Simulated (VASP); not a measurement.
Computed with PBEsol GGA, VASP's PBE PAW potentials (set 64) (plane waves; VASP).

VASP ran on this input.

**INCAR**
```
LEPSILON = .True.
NSW = 1   # most ionic steps
ALGO = Normal   # blocked Davidson
PREC = Accurate
ISMEAR = 0   # Gaussian
IBRION = 8   # DFPT with symmetry
GGA = PS   # PBEsol
LREAL = .False.
LWAVE = .False.
EDIFF = 1E-8   # SCF stop (eV)
NELM = 100   # most electronic steps
LCHARG = .False.
SIGMA = 0.01
LMAXMIX = 4
LASPH = .True.
ENCUT = 400
SYSTEM = VCu3S4
```

KPOINTS:
```
Automatic mesh
0
Gamma
  5 5 5
```

File POSCAR:
```
VCu3S4
1.0
  5.3086346541   0.0000000000   0.0000000000
  0.0000000000   5.3086346541   0.0000000000
  0.0000000000   0.0000000000   5.3086346541
V Cu S
1 3 4
Cart
  0.0000000000   0.0000000000   0.0000000000
  2.6543173270   0.0000000000   0.0000000000
  0.0000000000   0.0000000000   2.6543173270
  0.0000000000   2.6543173270   0.0000000000
  1.2719154792   1.2719154792   1.2719154792
  1.2719154792   4.0367191749   4.0367191749
  4.0367191749   1.2719154792   4.0367191749
  4.0367191749   4.0367191749   1.2719154792
```

POTCAR, in this order: V_sv Cu S (PBE.64 set). Program: vasp_std.

Output of the run:

OUTCAR:
```
 ion  position               nearest neighbor table
   1  0.000  0.000  0.000-   5 2.20   6 2.20   7 2.20   8 2.20   3 2.65   4 2.65   2 2.65   3 2.65
                             4 2.65   2 2.65
   2  0.500  0.000  0.000-   5 2.27   6 2.27   7 2.27   8 2.27   1 2.65   1 2.65
   3  0.000  0.000  0.500-   5 2.27   6 2.27   7 2.27   8 2.27   1 2.65   1 2.65
   4  0.000  0.500  0.000-   5 2.27   6 2.27   7 2.27   8 2.27   1 2.65   1 2.65
   5  0.240  0.240  0.240-   1 2.20   2 2.27   3 2.27   4 2.27
   6  0.240  0.760  0.760-   1 2.20   2 2.27   3 2.27   4 2.27
   7  0.760  0.240  0.760-   1 2.20   2 2.27   3 2.27   4 2.27
   8  0.760  0.760  0.240-   1 2.20   2 2.27   3 2.27   4 2.27
  LATTYP: Found a simple cubic cell.
 ALAT       =     5.3086346541
 Subroutine PRICEL returns:
 Original cell was already a primitive cell.
 Subroutine GETGRP returns: Found 24 space group operations
The static configuration has the point symmetry T_d .
The dynamic configuration has the point symmetry T_d .
 Subroutine INISYM returns: Found 24 space group operations
 Subroutine IBZKPT returns following result:
 Found     10 irreducible k-points:

 Following reciprocal coordinates:
            Coordinates               Weight
  0.000000  0.000000  0.000000      1.000000
  0.200000  0.000000  0.000000      6.000000
  0.400000  0.000000  0.000000      6.000000
  0.200000  0.200000  0.000000     12.000000
  0.400000  0.200000  0.000000     24.000000
  0.400000  0.400000  0.000000     12.000000
  0.200000  0.200000  0.200000      8.000000
  0.400000  0.200000  0.200000     24.000000
  0.400000  0.400000  0.200000     24.000000
  0.400000  0.400000  0.400000      8.000000
 Subroutine IBZKPT_HF returns following result:
   k-points           NKPTS =     10   k-points in BZ     NKDIM =     10   number of bands    NBANDS=     42
   number of dos      NEDOS =    301   number of ions     NIONS =      8
   total plane-waves  NPLWV =  46656
   dimension x,y,z NGX =    36 NGY =   36 NGZ =   36
   dimension x,y,z NGXF=    72 NGYF=   72 NGZF=   72
   ions per type =               1   3   4
...
```

### OUTCAR
```


 HEAD OF MICROSCOPIC STATIC DIELECTRIC TENSOR (INDEPENDENT PARTICLE, excluding Hartree and local field effects)
 ------------------------------------------------------
           9.440074     0.000000    -0.000000
          -0.000000     9.440074    -0.000000
           0.000000     0.000000     9.440074
 ------------------------------------------------------

 MACROSCOPIC STATIC DIELECTRIC TENSOR (including local field effects in DFT)
 ------------------------------------------------------
           7.539435     0.000000    -0.000000
           0.000000     7.539435    -0.000000
          -0.000000     0.000000     7.539435
 ------------------------------------------------------

 PIEZOELECTRIC TENSOR (including local field effects)  for field in x, y, z        (e  Angst)
          XX          YY          ZZ          XY          YZ          ZX
  --------------------------------------------------------------------------------
  x     0.00000     0.00000     0.00000     0.00000    -1.46165     0.00000
  y     0.00000    -0.00000     0.00000     0.00000    -0.00000    -1.46165
  z    -0.00000     0.00000     0.00000    -1.46165     0.00000     0.00000

 PIEZOELECTRIC TENSOR (including local field effects)  for field in x, y, z        (C/m^2)
          XX          YY          ZZ          XY          YZ          ZX
  --------------------------------------------------------------------------------
  x     0.00000     0.00000     0.00000     0.00000    -0.15653     0.00000
  y     0.00000    -0.00000     0.00000     0.00000    -0.00000    -0.15653
  z    -0.00000     0.00000     0.00000    -0.15653     0.00000     0.00000

 BORN EFFECTIVE CHARGES (including local field effects) (in |e|, cummulative output)
 ---------------------------------------------------------------------------------
 ion    1
    1     1.25487     0.00000     0.00000
    2    -0.00000     1.25487     0.00000
    3     0.00000     0.00000     1.25487
 ion    2
    1    -0.06449     0.00000    -0.00000
    2     0.00000     0.27178     0.00000
    3     0.00000    -0.00000     0.27178
 ion    3
    1     0.27178     0.00000    -0.00000
    2    -0.00000     0.27178    -0.00000
    3    -0.00000    -0.00000    -0.06449
 ion    4
    1     0.27178    -0.00000     0.00000
    2     0.00000    -0.06449     0.00000
    3     0.00000    -0.00000     0.27178
 ion    5
    1    -0.43349    -0.62652    -0.62652
    2    -0.62652    -0.43349    -0.62652
    3    -0.62652    -0.62652    -0.43349
 ion    6
    1    -0.43349     0.62652     0.62652
    2     0.62652    -0.43349    -0.62652
    3     0.62652    -0.62652    -0.43349
 ion    7
    1    -0.43349     0.62652    -0.62652
    2     0.62652    -0.43349     0.62652
    3    -0.62652     0.62652    -0.43349
 ion    8
    1    -0.43349    -0.62652     0.62652
    2    -0.62652    -0.43349     0.62652
    3     0.62652     0.62652    -0.43349
```
(Selected blocks of OUTCAR.)

File OUTCAR:
```
 val. band max:        4.1299427890   @ k =   0.4000   0.4000   0.4000

 cond. band min:       5.3702869749   @ k =   0.4000   0.0000   0.0000


 Fermi energy:         4.3263016389

 k-point     1 :       0.0000    0.0000    0.0000
  band No.  band energies     occupation
      1     -59.9665      2.00000
      2     -33.9899      2.00000
      3     -33.9899      2.00000
      4     -33.9899      2.00000
      5      -9.7312      2.00000
      6      -8.3972      2.00000
      7      -8.3972      2.00000
      8      -8.3972      2.00000
      9      -1.8397      2.00000
     10      -1.8397      2.00000
     11      -1.0641      2.00000
     12      -0.2328      2.00000
     13      -0.2328      2.00000
     14      -0.2328      2.00000
     15       0.4174      2.00000
     16       0.4174      2.00000
     17       0.4174      2.00000
     18       1.1211      2.00000
     19       1.1211      2.00000
     20       1.1890      2.00000
     21       1.1890      2.00000
     22       1.1890      2.00000
     23       1.7661      2.00000
     24       1.7661      2.00000
     25       1.7661      2.00000
     26       1.8738      2.00000
     27       1.8738      2.00000
     28       1.9092      2.00000
     29       2.6573      2.00000
     30       2.6573      2.00000
     31       2.6573      2.00000
     32       2.7448      2.00000
     33       3.6984      2.00000
     34       3.6984      2.00000
     35       3.6984      2.00000
     36       5.4997      0.00000
     37       5.4997      0.00000
     38       6.1232      0.00000
     39       6.1232      0.00000
     40       6.1232      0.00000
     41       7.0638      0.00000
     42       9.3569      0.00000

 k-point     2 :       0.2000    0.0000    0.0000
  band No.  band energies     occupation
      1     -59.9664      2.00000
      2     -33.9902      2.00000
      3     -33.9899      2.00000
      4     -33.9899      2.00000
      5      -9.6359      2.00000
      6      -8.5255      2.00000
...
```

The dielectric response may not be converged in the k-mesh; for small gaps it tends to come out too large. The band edges are only the extremes on the 5×5×5 mesh, which misses the zone-boundary points X and R, so the gap between them is likely too wide.

The compound is VCu3S4 in the sg215 structure. It was relaxed first. The run is not spin-polarised, so no magnetic state was tried.
